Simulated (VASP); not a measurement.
The input files of a VASP run:

POSCAR:
```
La(AgGe)2
1
   -2.1832550000     2.1832550000     5.4840000000
    2.1832550000    -2.1832550000     5.4840000000
    2.1832550000     2.1832550000    -5.4840000000
La Ag Ge
1 2 2
Direct
  0.0000000000   0.0000000000   0.0000000000
  0.7500000000   0.2500000000   0.5000000000
  0.2500000000   0.7500000000   0.5000000000
  0.3881400000   0.3881400000   0.0000000000
  0.6118600000   0.6118600000   0.0000000000
```

**INCAR**
```
ALGO = Normal
EDIFF = 1E-6   ! SCF stop (eV)
LCHARG = .FALSE.
PREC = Accurate
LWAVE = .FALSE.
LASPH = .TRUE.
ENCUT = 400
LMAXMIX = 6
NELM = 100
SYSTEM = La(AgGe)2
GGA = RE   ! revPBE
SIGMA = 0.1
ISMEAR = 1   ! Methfessel-Paxton
LREAL = .FALSE.   ! projection in real space or not
ISIF = 2
```

File KPOINTS:
```
Automatic mesh
0
Gamma
 9 9 9
0 0 0
```

POTCAR, in this order: La Ag Ge_d (PBE.64 set). Program: vasp_std.

Translate this revPBE calculation to the unnamed code.

One equivalent input (not run):
Unnamed-code input:
```yaml
crystal:
  lattice:
    - [-2.1832550, 2.1832550, 5.4840000]
    - [2.1832550, -2.1832550, 5.4840000]
    - [2.1832550, 2.1832550, -5.4840000]
  atoms:
    - { symbol: La, position: [0.0000000, 0.0000000, 0.0000000] }
    - { symbol: Ag, position: [0.7500000, 0.2500000, 0.5000000] }
    - { symbol: Ag, position: [0.2500000, 0.7500000, 0.5000000] }
    - { symbol: Ge, position: [0.3881400, 0.3881400, 0.0000000] }
    - { symbol: Ge, position: [0.6118600, 0.6118600, 0.0000000] }
kpoints:
  mp_grid: { grid: [9, 9, 9] }
hamiltonian:
  xc: revpbe
  pseudopotentials: { kind: paw }
scf:
  occupations: { method: methfessel_paxton, width: 0.1 }
  max_iter: 100
output: { forces: true, stress: true, eigenvalues: true }
```
Limits of the translation: each code has its own PAW files, so the cut-off isn't converted (ENCUT is set for VASP's; basis.ecutwfc is left out, and the unnamed code then takes the one that its files recommend); the unnamed code stops its SCF on the density residual and VASP on the energy change (EDIFF).

The structure comes from a computed database's Ag2LaGe2 entry (I4/mmm); how it stands against other phases isn't given here. The cell was not relaxed at this level. The run is one of a series of settings (GGA = RE against the base run), some of them coarse on purpose.
